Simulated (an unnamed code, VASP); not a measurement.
# HfSnSe2S2: VASP beside the unnamed code, part 2 of 2

One calculation is typed for both programs; each brings its own data sets. How far apart do they land? Of the first pair: The structure shown is the start of the unnamed-code relaxation below; VASP solves that cell, so the two are compared at the walk's first step.

VASP 6.6.1 and the unnamed code.

So far: Set-up; the unnamed code: relaxation, PBE with D3(BJ); VASP: single point, PBE with D3(BJ), start cell, pair 1.

**3. VASP: single point, PBE with D3(BJ), start cell, pair 1 (continued)**

Level of this step: PBE with D3(BJ); plane waves and PAW (Sn_d, S, Se, Hf_pv) (VASP).

Numbers of over 12 decimals in the logs are rounded to 6 here.

From OUTCAR (step 3):

```text
ion  position               nearest neighbor table
   1  0.000  0.000  0.433-   2 2.63   2 2.63   4 2.63   4 2.63   2 2.63   4 2.63
   2  0.333  0.667  0.466-   1 2.63   1 2.63   1 2.63
   3  0.333  0.667  0.600-   6 2.63   6 2.63   6 2.63
   4  0.667  0.333  0.400-   1 2.63   1 2.63   1 2.63
   5  0.667  0.333  0.534-   6 2.63   6 2.63   6 2.63
   6  0.000  0.000  0.567-   5 2.63   5 2.63   3 2.63   3 2.63   5 2.63   3 2.63

  LATTYP: Found a hexagonal cell.
 ALAT       =     3.7450000000
 C/A-ratio  =    12.0961281709

 Subroutine GETGRP returns: Found  6 space group operations
 (whereof  6 operations were pure point group operations)

The static configuration has the point symmetry C_3v.

 Found      7 irreducible k-points:

   k-points           NKPTS =      7   k-points in BZ     NKDIM =      7   number of bands    NBANDS=     30

   dimension x,y,z NGX =    24 NGY =   24 NGZ =  300
   dimension x,y,z NGXF=    48 NGYF=   48 NGZF=  600

   ENCUT  =  400.0 eV  29.40 Ry    5.42 a.u.   6.11  6.11 73.87*2*pi/ulx,y,z

   NELECT =      48.0000    total number of electrons

 k-points in reciprocal lattice and weights: Automatic mesh
   0.00000000  0.00000000  0.00000000       0.028
   0.16666667  0.00000000  0.00000000       0.167
   0.33333333  0.00000000  0.00000000       0.167
   0.50000000  0.00000000  0.00000000       0.083
   0.16666667  0.16666667  0.00000000       0.167
   0.33333333  0.16666667  0.00000000       0.333
   0.33333333  0.33333333  0.00000000       0.056

 dipolmoment           0.000000      0.000000      0.076151 electrons x Angstroem

 average (electrostatic) potential at core
       1-110.6148       2 -94.4005       3 -93.6219       4 -61.3638       5 -60.5917
       6 -46.0950

 E-fermi :  -3.0275

 k-point     1 :       0.0000    0.0000    0.0000
  band No.  band energies     occupation
    ...
     20      -4.1874      2.00000
     21      -4.1874      2.00000
     22      -3.8965      2.00000
     23      -3.2389      1.99995
     24      -3.2389      1.99995
     25      -1.9275      0.00000
     26      -1.4420      0.00000
     27      -1.4420      0.00000
     28      -0.8130      0.00000
     29      -0.6157      0.00000
    ...

 k-point     2 :       0.1667    0.0000    0.0000
  band No.  band energies     occupation
    ...
     20      -4.9435      2.00000
     21      -4.6551      2.00000
     22      -4.1083      2.00000
     23      -3.8179      2.00000
     24      -3.6021      2.00000
     25      -1.5757      0.00000
     26      -1.4064      0.00000
     27      -0.7203      0.00000
     28      -0.2530      0.00000
     29       0.2772      0.00000
    ...

 k-point     3 :       0.3333    0.0000    0.0000
  band No.  band energies     occupation
    ...
     20      -5.5012      2.00000
     21      -4.6283      2.00000
     22      -4.3527      2.00000
     23      -4.2154      2.00000
     24      -4.1219      2.00000
     25      -2.3153      0.00000
     26      -1.9971      0.00000
     27       0.0434      0.00000
     28       0.2867      0.00000
     29       0.5553      0.00000
    ...

 Edisp (eV)   -1.71540

  Total      -0.76029    -0.76029     0.57804     0.00000     0.00000    -0.00000
  in kB      -2.21388    -2.21388     1.68321     0.00000     0.00000    -0.00000
  external pressure =       -0.91 kB  Pullay stress =        0.00 kB

  energy-cutoff  :      400.00
  volume of cell :      550.22
      direct lattice vectors                 reciprocal lattice vectors
     3.745000000  0.000000000  0.000000000     0.267022697  0.154165632  0.000000000
    -1.872500000  3.243265000  0.000000000     0.000000000  0.308331265  0.000000000
     0.000000000  0.000000000 45.300000000     0.000000000  0.000000000  0.022075055

 POSITION                                       TOTAL-FORCE (eV/Angst)
 -----------------------------------------------------------------------------------
      0.00000      0.00000     19.62500         0.000000     -0.000000      1.478258
     -0.00000      2.16218     21.12500        -0.000000      0.000000     -0.220941
     -0.00000      2.16218     27.17500         0.000000     -0.000000     -1.062707
      1.87250      1.08109     18.12500         0.000000     -0.000000     -1.188361
      1.87250      1.08109     24.17500        -0.000000     -0.000000     -0.791272
      0.00000      0.00000     25.67500         0.000000     -0.000000      1.785023
 -----------------------------------------------------------------------------------
    total drift:                               -0.000001     -0.000120      0.000478

  FREE ENERGIE OF THE ION-ELECTRON SYSTEM (eV)
  ---------------------------------------------------
  free  energy   TOTEN  =       -35.9069690846 eV

  energy  without entropy=      -35.9069677365  energy(sigma->0) =      -35.90696841

 vacuum level on the upper side and lower side of the slab         3.155         2.021

 total charge
# of ion       s       p       d       tot
------------------------------------------
    1        1.036   1.046  10.127  12.209
    2        1.367   2.310   0.000   3.677
    3        1.342   2.380   0.000   3.722
    4        1.479   2.369   0.031   3.880
    5        1.458   2.455   0.032   3.944
    6        0.304   6.473   1.389   8.166
--------------------------------------------------
tot          6.987  17.033  11.579  35.599

[... 3 further parts left out ...]
```

**4. Side by side**

Known differences besides the potentials themselves: the unnamed code cuts the interaction across the vacuum, VASP repeats the sheet with a dipole correction (LDIPOL); the data sets hold 84 valence electrons in the unnamed code (on its PAW soft_1 files) and 48 in VASP; the cutoff is 420 eV in the unnamed code and 400 eV in VASP. Total energies have different zeros and are not compared.

Forces (eV/Å; atoms numbered as in POSCAR):

| atom | unnamed code x, y, z | VASP x, y, z |
| --- | --- | --- |
| Sn1 | 0.000, 0.000, 1.454 | 0.000, 0.000, 1.478 |
| S2 | 0.000, 0.000, -0.216 | 0.000, 0.000, -0.221 |
| S3 | 0.000, 0.000, -1.005 | 0.000, 0.000, -1.063 |
| Se4 | 0.000, 0.000, -1.168 | 0.000, 0.000, -1.188 |
| Se5 | 0.000, 0.000, -0.839 | 0.000, 0.000, -0.791 |
| Hf6 | 0.000, 0.000, 1.774 | 0.000, 0.000, 1.785 |

The forces differ by 19 meV/Å r.m.s., which is 2.8 % of the r.m.s. force of 0.691 eV/Å (both taken over all components). Where the cell holds vacuum, a pressure given here is an average over it and none of the material.

**5. The unnamed code: relaxation, PBE with D3(BJ)**

This run makes the geometry at which the two programs are then compared.

The structure compared here is the end of the unnamed-code relaxation.

This is the run of step 2 again, met here at its other cell.

**6. VASP: single point, PBE with D3(BJ), relaxed cell, pair 2**

The same cell, functional, mesh and smearing now go to VASP, with its own data sets.

INCAR

```
SYSTEM = HfSnSe2S2
PREC = Accurate
ENCUT = 400
EDIFF = 1E-06
NELM = 120
ISMEAR = -1
SIGMA = 0.02
LREAL = .FALSE.
ALGO = Normal
GGA = PE
IVDW = 12
NBANDS = 30
LASPH = .TRUE.
LORBIT = 11
LWAVE = .FALSE.
LCHARG = .FALSE.
ISIF = 2
LDIPOL = .TRUE.
IDIPOL = 3
DIPOL = 0.5 0.5 0.5
LVHAR = .TRUE.
GGA_COMPAT = .FALSE.
EFERMI = MIDGAP
NELMDL = -8
KPAR = 2
```

POSCAR

```
HfSnSe2S2
1.0
    3.7133698188      0.0000000000      0.0000000000
   -1.8566849094      3.2158725967      0.0000000000
    0.0000000000      0.0000000000     45.3000000000
Sn S Se Hf
1 2 2 1
Direct
    0.0000000000      0.0000000000      0.4358946039
    0.3333333333      0.6666666667      0.4683734030
    0.3333333333      0.6666666667      0.5974986622
    0.6666666667      0.3333333333      0.3999294930
    0.6666666667      0.3333333333      0.5313321784
    0.0000000000      0.0000000000      0.5669716594
```

KPOINTS

```
Automatic mesh
0
Gamma
6 6 1
0 0 0
```

PAW data sets: Sn_d, S, Se and Hf_pv (PBE family, release 64).

Launch:

```console
$ mpirun -np 2 vasp_std
```

Output:

```text
[... set-up lines as in an earlier step ...]
 entering main loop
       N       E                     dE             d eps       ncg     rms          rms(c)
DAV:   1     0.340236307084E+03    0.34024E+03   -0.17631E+04   532   0.102E+03
DAV:   2     0.104026794842E+02   -0.32983E+03   -0.32232E+03   578   0.240E+02
DAV:   3    -0.344846375310E+02   -0.44887E+02   -0.44533E+02   500   0.101E+02
DAV:   4    -0.363306331156E+02   -0.18460E+01   -0.18375E+01   524   0.253E+01
[...]
DAV:  28    -0.343427428213E+02   -0.10407E-05   -0.21117E-08   312   0.492E-04    0.772E-04
DAV:  29    -0.343427438756E+02   -0.10543E-05   -0.12607E-08   312   0.350E-04    0.293E-04
DAV:  30    -0.343427448027E+02   -0.92718E-06   -0.18807E-08   312   0.397E-04
   1 F= -.36110502E+02 E0= -.36110502E+02  d E =-.612589E-08
```

Hardware: 2 MPI ranks of AMD EPYC 9R14 (Zen 4), shared host.

Parts of OUTCAR (step 6):

```text
 Edisp (eV)   -1.76776

  Total      -0.24285    -0.24285    -0.18626     0.00000     0.00000    -0.00000
  in kB      -0.71926    -0.71926    -0.55165     0.00000     0.00000    -0.00000
  external pressure =       -0.66 kB  Pullay stress =        0.00 kB

 POSITION                                       TOTAL-FORCE (eV/Angst)
 -----------------------------------------------------------------------------------
      0.00000      0.00000     19.74603         0.000000     -0.000000      0.014303
     -0.00000      2.14392     21.21732         0.000000     -0.000000     -0.002534
     -0.00000      2.14392     27.06669        -0.000000     -0.000000     -0.056430
      1.85668      1.07196     18.11681        -0.000000     -0.000000     -0.012645
      1.85668      1.07196     24.06935        -0.000000      0.000000      0.046463
      0.00000      0.00000     25.68382        -0.000000     -0.000000      0.010842
 -----------------------------------------------------------------------------------
    total drift:                               -0.000001     -0.000000     -0.000475

  FREE ENERGIE OF THE ION-ELECTRON SYSTEM (eV)
  ---------------------------------------------------
  free  energy   TOTEN  =       -36.1105021425 eV

  energy  without entropy=      -36.1105021364  energy(sigma->0) =      -36.11050214

[... 1 part as in an earlier step ...]

[... 2 further parts left out ...]
[key lines of the parts left out:]
E-fermi :  -2.8452
```

**7. Differences**

What differs besides the data sets and the points named for the pairs above, as far as they apply: the data sets hold 84 valence electrons in the unnamed code (on its PAW soft_1 files) and 48 in VASP. Total energies have different zeros and are not compared.

Both answers:

| quantity | unnamed code | VASP | difference |
| --- | --- | --- | --- |
| gap on the k mesh (eV) | 0.641 | 0.662 | -0.021 |

The largest component of a force difference here is 57 meV/Å. A gap on the mesh is an upper bound, since the band edges may lie between its points; neither run holds spin-orbit coupling, which can move the band edges of a compound of Hf. Where the cell holds vacuum, a pressure given here is an average over it and none of the material.

**8. Outcome**

```json
{
 "r.m.s. force difference (single point, PBE with D3(BJ), start cell, pair 1)": "2.8 % of the r.m.s. force",
 "r.m.s. force difference (single point, PBE with D3(BJ), relaxed cell, pair 2)": "18 meV/Å"
}
```

In words: The r.m.s. force difference is 18 meV/Å (single point, PBE with D3(BJ), relaxed cell, pair 2), beyond the 12 meV/Å picked in this series as the mark of a large difference. The data sets hold unlike numbers of valence electrons (84 in the unnamed code and 48 in VASP), so part of the differences may come from the potentials. What causes the difference of the single point, PBE with D3(BJ), relaxed cell, pair 2 pair stays open here. How closely two codes agree says nothing of how well the functional describes the real material.

[Lines on the potential files, build, host, timing and source positions are cut from VASP's logs without a mark.]

[Logs are printed without paths, hosts, clocks, repeated set-up lines and the standing remarks that a program may print on its own settings, such as how far it seeks lower states.]

[Hosts, paths, dates, database ids (printed as entryN), source tags and the programs' standing remarks are cut or masked in the printed files.]

[VASP runs that did not converge can be left out without a line of their own.]
